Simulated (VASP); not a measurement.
A run of VASP 6.6.1 is set up as follows.

Contents of INCAR:

```
PREC     = Accurate       # precision mode
ENCUT    = 520            # plane-wave cutoff, eV
EDIFF    = 1E-7           # SCF threshold, eV
ISMEAR   = 0              # smearing method
SIGMA    = 0.1            # smearing width, eV
LREAL    = False          # projectors in reciprocal space
LASPH    = True           # aspherical terms in the spheres
NELM     = 60             # most SCF steps
ALGO     = Fast           # electronic algorithm
ISIF     = 2              # what is computed and relaxed
LWAVE    = False          # write WAVECAR
LCHARG   = False          # write CHGCAR
GGA      = PE             # functional
NBANDS   = 40             # bands
```

File KPOINTS:

```
regular mesh
0
Gamma
  4 4 4
```

Contents of POSCAR:

```
InS3F4
1.0
    4.8698445000      0.0000000000      0.0000000000
    0.0000000000      4.8698445000      0.0000000000
    0.0000000000      0.0000000000      4.8698445000
In S F
1 3 4
Direct
    0.0000000000      0.0000000000      0.0000000000
    0.0000000000      0.5000000000      0.5000000000
    0.5000000000      0.0000000000      0.5000000000
    0.5000000000      0.5000000000      0.0000000000
    0.5000000000      0.5000000000      0.5000000000
    0.5000000000      0.0000000000      0.0000000000
    0.0000000000      0.0000000000      0.5000000000
    0.0000000000      0.5000000000      0.0000000000
```

Potentials or basis: VASP PAW PBE potentials, release 64 (In_d, S, F).

Run with:

```console
$ cat potpaw_PBE.64/In_d/POTCAR potpaw_PBE.64/S/POTCAR potpaw_PBE.64/F/POTCAR > POTCAR
$ mpirun -np 1 vasp_std > vasp.out
```

(1) What does it give for the pressure?

(2) Estimate the band gap on the k mesh.

Results:

(1) 8.9 GPa.

(2) none (metal or under the smearing width).

Caveat: an odd number of electrons without spin polarisation forces a metal; a magnetic or distorted state may lie lower.

Timing: the PBE single point behind this (8 atoms in its input) needed 49 s (wall time) on one MPI rank of Intel Xeon Platinum 8259CL (Skylake/Cascade Lake). The host was shared with other jobs, which can slow a run.
